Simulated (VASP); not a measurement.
# CaGe2Au2 in VASP: notebook, part 2 of 2

VASP 6.6.1. Earlier steps stand in the parts before.

## (4) Single point, PBE

The input, INCAR:

```
SYSTEM = CaGe2Au2
PREC     = Accurate       ! precision mode
ENCUT    = 520            ! plane-wave cutoff, eV
EDIFF    = 1E-6           ! SCF threshold, eV
ISMEAR   = -1             ! smearing method
SIGMA    = 0.1            ! smearing width, eV
LREAL    = .FALSE.        ! projectors in reciprocal space
LASPH    = .TRUE.         ! aspherical terms in the spheres
NELM     = 100            ! most SCF steps
ALGO     = Fast           ! electronic algorithm
ISIF     = 2              ! what is computed and relaxed
LWAVE    = .FALSE.        ! write WAVECAR
LCHARG   = .TRUE.         ! write CHGCAR
GGA      = PE             ! functional
LELF     = .TRUE.         ! ELF
LVHAR    = .TRUE.       
NBANDS   = 71             ! bands
```

The input, KPOINTS:

```
Automatic mesh
0
G
  4 3 1
  0 0 0
```

The input, POSCAR:

```
CaGe2Au2
1.0
   -4.3530450000      0.0000000000      0.0000000000
   -2.2788010000      5.3350130000      0.0000000000
    0.0000000000      0.0000000000    -17.6878850000
Ca Au Ge
2 4 4
Direct
    0.9872808868      0.0123875987      0.9739678882
    0.1777817645      0.6401247757      0.7277374316
    0.3345370157      0.3541657724      0.9096094304
    0.4576412167      0.0560650930      0.6795760488
    0.8804168231      0.2525705186      0.7999148004
    0.0173702225      0.8869127404      0.5539597301
    0.7449564581      0.6476998275      0.9052140491
    0.8441308871      0.2561791321      0.6517905335
    0.4795739350      0.9788411012      0.8152818723
    0.6225172308      0.6742894535      0.5775598383
```

Potentials or basis: VASP PAW PBE potentials, release 64 (Ca_sv, Au, Ge_d).

Started as:

```bash
> cat potpaw_PBE.64/Ca_sv/POTCAR potpaw_PBE.64/Au/POTCAR potpaw_PBE.64/Ge_d/POTCAR > POTCAR
> mpirun -np 1 vasp_std > vasp.out
```

OUTCAR:

```text
SYSTEM = CaGe2Au2
   PREC = Accurate
   ENCUT = 520
   EDIFF = 1E-6
   ISMEAR = -1
   LREAL = .FALSE.
   LASPH = .TRUE.
   NELM = 100
   ISIF = 2
   GGA = PE

 ion  position               nearest neighbor table
   1  0.987  0.012  0.974-   7 2.97   3 2.98   3 3.14   5 3.34
   2  0.178  0.640  0.728-   4 3.22   4 3.23   4 3.23   5 3.26   5 3.26   6 3.35
   3  0.335  0.354  0.910-   7 2.46   9 2.62   7 2.91   5 2.94   1 2.98   5 2.99   1 3.14
   4  0.458  0.056  0.680-   9 2.44   8 2.44   8 2.51  10 2.73   5 3.15   6 3.16   2 3.22   2 3.23
                             2 3.23   5 3.30   6 3.32
   5  0.880  0.253  0.800-   9 2.48   8 2.62   9 2.80   7 2.83   3 2.94   3 2.99   4 3.15   2 3.26
                             2 3.26   4 3.30   1 3.34
   6  0.017  0.887  0.554-  10 2.47  10 2.51   8 2.62   4 3.16   4 3.32   2 3.35
   7  0.745  0.648  0.905-   9 2.41   3 2.46   5 2.83   3 2.91   1 2.97
   8  0.844  0.256  0.652-   4 2.44   4 2.51  10 2.59   6 2.62   5 2.62
   9  0.480  0.979  0.815-   7 2.41   4 2.44   5 2.48   3 2.62   5 2.80
  10  0.623  0.674  0.578-   6 2.47   6 2.51   8 2.59   4 2.73

  LATTYP: Found a simple monoclinic cell.
 ALAT       =     4.3530450000
 B/A-ratio  =     4.0633361245
 C/A-ratio  =     1.3149551725
[... 194 lines left out ...]
      5     -23.1851      2.00000
      6     -23.1691      2.00000
[... 507 lines left out ...]
     70       4.6556      0.00000
     71       5.0471      0.00000

------------------------ aborting loop because EDIFF is reached ----------------------------------------

  FORCE on cell =-STRESS in cart. coord.  units (eV):
  Direction    XX          YY          ZZ          XY          YZ          ZX
  --------------------------------------------------------------------------------------
  -------------------------------------------------------------------------------------
  Total        8.8405635      2.2457123      3.8712237      2.1229807      0.9203911      0.4971152
  in kB       34.4814869      8.7591135     15.0992128      8.2804148      3.5898678      1.9389341
  external PRESSURE =      19.4466044 kB  Pullay stress =       0.0000000 kB

 VOLUME and BASIS-vectors are now :
 -----------------------------------------------------------------------------
  energy-cutoff  :      520.00
  volume of cell :      410.78
      direct lattice vectors                 reciprocal lattice vectors
    -4.353045000  0.000000000  0.000000000    -0.229724250 -0.098124569  0.000000000
    -2.278801000  5.335013000  0.000000000     0.000000000  0.187440968  0.000000000
     0.000000000  0.000000000-17.687885000     0.000000000  0.000000000 -0.056535872

 POSITION                                       TOTAL-FORCE (eV/Angst)
 -----------------------------------------------------------------------------------
     -4.32591      0.06609    -17.22743        -0.485331      0.023568      0.535820
     -2.23261      3.41507    -12.87214         0.234647      0.054123     -0.148128
     -2.26333      1.88948    -16.08907        -0.784053      0.350359     -0.367574
     -2.11989      0.29911    -12.02026         0.331515     -0.541197      0.823856
     -4.40805      1.34747    -14.14880         0.848657      0.462959     -0.316723
     -2.09671      4.73169     -9.79838         0.162396     -0.278924     -0.172359
     -4.71881      3.45549    -16.01132         1.202885     -0.844271     -0.528380
     -4.25832      1.36672    -11.52880        -0.439763      1.117057      0.698654
     -4.31819      5.22213    -14.42061        -0.802261     -0.195205     -0.831151
     -4.24642      3.59734    -10.21581        -0.268691     -0.148469      0.305987
 -----------------------------------------------------------------------------------
    total drift:                                0.004468     -0.000578     -0.001011

  FREE ENERGIE OF THE ION-ELECTRON SYSTEM (eV)
  ---------------------------------------------------
  free  energy   TOTEN  =       -36.0591253902 eV

  energy  without entropy=      -35.9112122669  energy(sigma->0) =      -35.98516883
```

OSZICAR:

```text
N       E                     dE             d eps       ncg     rms          rms(c)
DAV:   1     0.147990325628E+04    0.14799E+04   -0.54311E+04  1350   0.271E+03
DAV:   2     0.209840361304E+03   -0.12701E+04   -0.12263E+04  1074   0.891E+02
DAV:   3    -0.172120308510E+02   -0.22705E+03   -0.22098E+03  1165   0.218E+02
[... 13 lines left out ...]
RMM:  71    -0.360591212261E+02   -0.12005E-05   -0.13736E-05  1585   0.181E-02    0.590E-03
RMM:  72    -0.360591224203E+02   -0.11942E-05   -0.12795E-05  1539   0.174E-02    0.597E-03
RMM:  73    -0.360591234940E+02   -0.10737E-05   -0.11528E-05  1498   0.166E-02    0.602E-03
RMM:  74    -0.360591244751E+02   -0.98108E-06   -0.10590E-05  1495   0.161E-02    0.610E-03
RMM:  75    -0.360591253902E+02   -0.91514E-06   -0.99292E-06  1496   0.156E-02
   1 F= -.36059125E+02 E0= -.35985169E+02  d E =-.147913E+00
```

Wall time 30 min (1 thread of Intel Xeon Platinum 8259CL at 2.50GHz (Skylake/Cascade Lake), shared host); peak memory 0.59 GiB.

Results:

```yaml
Free_energy: -36.0591 eV
Largest_force: 1.562 eV/Å
Band_gap_on_the_k_mesh: none (metal or under the smearing width)
```

Forces on the atoms (eV/Å):
```
Ca  -0.485  0.024  0.536
Ca   0.235  0.054 -0.148
Au  -0.784  0.350 -0.368
Au   0.332 -0.541  0.824
Au   0.849  0.463 -0.317
Au   0.162 -0.279 -0.172
Ge   1.203 -0.844 -0.528
Ge  -0.440  1.117  0.699
Ge  -0.802 -0.195 -0.831
Ge  -0.269 -0.148  0.306
```

Caveat: the k mesh is coarse (spacing up to 0.39 Å⁻¹), so the values aren't converged.
